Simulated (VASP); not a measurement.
HfTe2: single point with PBE+D3(BJ)

The system is HfTe2, a slab with vacuum.

```
Hf Te
1.0
     3.86534    0.00000    0.00000
    -1.93267    3.34748    0.00000
     0.00000    0.00000   24.91822
Hf Te
1 2
Direct
  0.00000 0.00000 0.25502
  0.33333 0.66667 0.32944
  0.33333 0.66667 0.18059
```

The cell was built by a generator and needn't be a form met in nature.

The cell isn't the ideal one: the lower layer alone in the bilayer's cell.

```json
{"Program": "VASP 6.6.1", "Task": "single point", "Functional": "PBE", "Dispersion": "D3(BJ)", "Potentials or basis": "VASP PAW PBE potentials, release 64 (Hf_pv, Te)", "Cutoff": "520 eV", "k mesh": "9 × 9 × 1", "Occupations": "gaussian, width 0.05 eV", "Spin": "no spin polarisation"}
```

The largest force is 0.025 eV/Å. The band gap on the k mesh is 0.25 eV, indirect (least direct gap 0.66 eV). The dispersion energy per atom is -0.305 eV.

Forces on the atoms (eV/Å):
```
Hf   0.000  0.000  0.000
Te   0.000  0.000 -0.025
Te   0.000  0.000  0.025
```

Levels at points of the mesh, in eV from the valence-band top:
```tsv
k point	band 7	band 8	band 9	band 10	band 11	band 12	band 13	band 14	band 15	band 16
(0.00, 0.00, 0.00)	-0.91	-0.91	-0.91	0.00	0.00	1.36	3.36	3.36	3.52	3.52
```

Wall time 2.1 min on 1 thread of Intel(R) Xeon(R) Platinum 8259CL CPU @ 2.50GHz (Skylake/Cascade Lake) (shared host), peak memory 0.47 GiB.

Caveat: spin-orbit coupling is left out, which moves the levels of the heavy elements.
